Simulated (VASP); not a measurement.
BaTe (rock salt): the cohesive energy from VASP (plane waves, PAW) at several levels of theory. Atoms are spin-polarised in a large box without symmetry, with the spin fixed by Hund's rule, and may not be in the lowest state of each functional; no zero-point energy is added. Spin-orbit coupling is left out, which shifts such energies by up to tenths of an eV for the heavy elements here.

```csv
level,cohesive energy (eV/atom)
LDA,4.56
PBE,3.93
PBEsol,4.22
PBE-D3(BJ),4.24
r2SCAN,4.23
```

The cell of the LDA run:

```
BaTe
1.0
    0.00000     3.44784     3.44784
    3.44784     0.00000     3.44784
    3.44784     3.44784     0.00000
Ba Te
1 1
Direct
  0.00000   0.00000   0.00000
  0.50000   0.50000   0.50000
```

Only levels that ran to the end are used. Left out are those held back, those with too coarse a band path, GW runs whose mesh misses a band edge, hybrids' fits of cells that aren't cubic and levels without matching references; a question may draw on a part of the rest.
